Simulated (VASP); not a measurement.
Computed with PBEsol GGA, VASP's PBE PAW potentials (set 64) (plane waves; VASP).

VASP ran on this input.

POSCAR:
```
SiSe2
1
   -3.2450113961     4.5487566336     2.9325333510
    3.2450113961    -4.5487566336     2.9325333510
    3.2450113961     4.5487566336    -2.9325333510
Si Se
2 4
Direct
  0.7500000000   0.7500000000   0.0000000000
  0.2500000000   0.2500000000   0.0000000000
  0.3685238949   0.6991746575   0.0676985525
  0.6314761051   0.3008253425   0.9323014475
  0.1314761051   0.1991746575   0.3306507626
  0.8685238949   0.8008253425   0.6693492374
```

KPOINTS:
```
Regular mesh
0
gamma
  6 6 6
0 0 0
```

INCAR:
```
SYSTEM = SiSe2
PREC = Accurate
ENCUT = 400
EDIFF = 1E-7
NELM = 100
ALGO = Normal
LREAL = .FALSE.
LASPH = .TRUE.
ISMEAR = -5
GGA = PS
LMAXMIX = 4
LWAVE = .FALSE.
LCHARG = .TRUE.
LORBIT = 11
NEDOS = 601
ISIF = 2
LEFG = .TRUE.
```

POTCAR, in this order: Si Se (PBE.64 set). Program: vasp_std.

Question: What will the output report for the number of irreducible k-points (NKPTS), number of bands (NBANDS), largest plane-wave count, number of space-group operations, FFT grid (NGX, NGY, NGZ)?

Answer: 
```
Quantity                                      Result
--------------------------------------  ------------
number of irreducible k-points (NKPTS)            46
number of bands (NBANDS)                          20
largest plane-wave count                        3163
number of space-group operations                   8
FFT grid (NGX, NGY, NGZ)                42 × 42 × 42
```

The structure comes from a computed database's SiSe2 entry (Ibam); how it stands against other phases isn't given here. It was relaxed first, which changed the volume by -8 %.
